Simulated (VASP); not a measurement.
All values below come from PBEsol GGA, VASP's PBE PAW potentials (set 64) (plane waves; VASP 6.6.1).

VASP ran on this input.

File POSCAR:
```
NbIr
1
    2.8385823692     0.0000000000     0.0000000000
   -0.0000000000     2.8385823692     0.0000000000
   -0.0000000000     0.0000000000     3.8574093498
Nb Ir
1 1
Direct
  0.5000000000   0.5000000000   0.5000000000
  0.0000000000   0.0000000000   1.0000000000
```

### INCAR
```
SIGMA = 0.1   ! width (eV)
ENCUT = 530
PREC = Accurate
NFREE = 2
LWAVE = F
EDIFF = 1E-7   ! SCF stop (eV)
NELM = 100
LCHARG = F
LASPH = T   ! aspherical one-centre terms
ISMEAR = 1   ! Methfessel-Paxton
GGA = PS   ! PBEsol
SYSTEM = NbIr
IBRION = 6
NSW = 1   ! most ionic steps
LMAXMIX = 6
ISIF = 3
POTIM = 0.015   ! step
LREAL = F   ! projection in real space or not
ALGO = Normal
```

File KPOINTS:
```
Automatic mesh
0
Gamma
12 12 9
0 0 0
```

POTCAR, in this order: Nb_sv Ir (PBE.64 set). Program: vasp_std.

The run wrote:

### OUTCAR
```
 ion  position               nearest neighbor table
   1  0.500  0.500  0.500-   2 2.78   2 2.78   2 2.78   2 2.78   2 2.78   2 2.78   2 2.78   2 2.78
  LATTYP: Found a simple tetragonal cell.
 ALAT       =     2.8385823692
 C/A-ratio  =     1.3589210557
 Subroutine PRICEL returns:
 Original cell was already a primitive cell.
 Subroutine GETGRP returns: Found 16 space group operations
The static configuration has the point symmetry D_4h.
The dynamic configuration has the point symmetry D_4h.
 Subroutine INISYM returns: Found 16 space group operations
 Subroutine IBZKPT returns following result:
 Found    140 irreducible k-points:

 Following reciprocal coordinates:
            Coordinates               Weight
  0.000000  0.000000  0.000000      1.000000
  0.083333  0.000000  0.000000      4.000000
  0.166667  0.000000  0.000000      4.000000
  0.250000  0.000000  0.000000      4.000000
  0.333333  0.000000  0.000000      4.000000
  0.416667  0.000000  0.000000      4.000000
  0.500000  0.000000  0.000000      2.000000
  0.083333  0.083333  0.000000      4.000000
  0.166667  0.083333  0.000000      8.000000
...
```

File OUTCAR:
```


   1 f  =    6.434564 THz    40.429560 2PiTHz  214.633961 cm-1    26.611208 meV

   2 f  =    4.704915 THz    29.561854 2PiTHz  156.939077 cm-1    19.457957 meV

   3 f  =    4.704915 THz    29.561854 2PiTHz  156.939077 cm-1    19.457957 meV

   4 f/i=    0.000531 THz     0.003333 2PiTHz    0.017697 cm-1     0.002194 meV

   5 f/i=    0.000531 THz     0.003333 2PiTHz    0.017697 cm-1     0.002194 meV

   6 f/i=    0.000631 THz     0.003966 2PiTHz    0.021054 cm-1     0.002610 meV

 ELASTIC MODULI CONTR FROM IONIC RELAXATION (kBar)
 Direction    XX          YY          ZZ          XY          YZ          ZX
 --------------------------------------------------------------------------------
 XX           0.0000      0.0000      0.0000      0.0000      0.0000      0.0000
 YY           0.0000      0.0000      0.0000      0.0000      0.0000      0.0000
 ZZ           0.0000      0.0000      0.0000      0.0000      0.0000      0.0000
 XY           0.0000      0.0000      0.0000      0.0000      0.0000      0.0000
 YZ           0.0000      0.0000      0.0000      0.0000      0.0000      0.0000
 ZX           0.0000      0.0000      0.0000      0.0000      0.0000      0.0000
 --------------------------------------------------------------------------------

 TOTAL ELASTIC MODULI (kBar)
 Direction    XX          YY          ZZ          XY          YZ          ZX
 --------------------------------------------------------------------------------
 XX        4766.2953   1465.5379   2133.1570      0.0000      0.0000      0.0000
 YY        1465.5379   4766.2953   2133.1570      0.0000     -0.0000     -0.0000
 ZZ        2133.1570   2133.1570   4865.4932      0.0000      0.0000      0.0000
 XY           0.0000      0.0000      0.0000    598.7793      0.0000      0.0000
 YZ           0.0000     -0.0000      0.0000      0.0000   1625.1296      0.0000
 ZX           0.0000     -0.0000      0.0000      0.0000      0.0000   1625.1298
 --------------------------------------------------------------------------------
```
(Selected blocks of OUTCAR.)

Finite-difference elastic constants of metals are sensitive to mesh and smearing; shear constants can be off by tens of GPa.

The structure comes from a computed database's NbIr entry (P4/mmm); how it stands against other phases isn't given here. It was relaxed first.
